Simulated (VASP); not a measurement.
Consider the following.

```
MoSe2
1.0
    3.26886     0.00000     0.00000
   -1.63443     2.83091     0.00000
    0.00000     0.00000     7.25465
Mo Se
1 2
Direct
  0.00000   0.00000   0.00000
  0.33333   0.66667   0.22959
  0.33333   0.66667   0.77041
```

Calculation: PBEsol GGA, VASP's PBE PAW potentials (set 64) (plane waves; VASP). Settings: 400 eV cut-off, 14×14×6 Γ-centred mesh, Gaussian smearing of 0.010 eV, potentials Mo_sv Se.

Without a dispersion term in the relaxation, distances and binding between the weakly bound layers, chains or molecules are unreliable, and so is what depends on them.

Task: Estimate the energy per atom (σ→0).

Result: 
```
Item                            Value
---------------------  --------------
energy per atom (σ→0)  -7.197 eV/atom
```

Only differences to runs with the same potentials and settings are physical.

The structure comes from a computed database's MoSe2 entry (P-6m2); how it stands against other phases isn't given here. It was relaxed first, which changed the volume by -60 %.
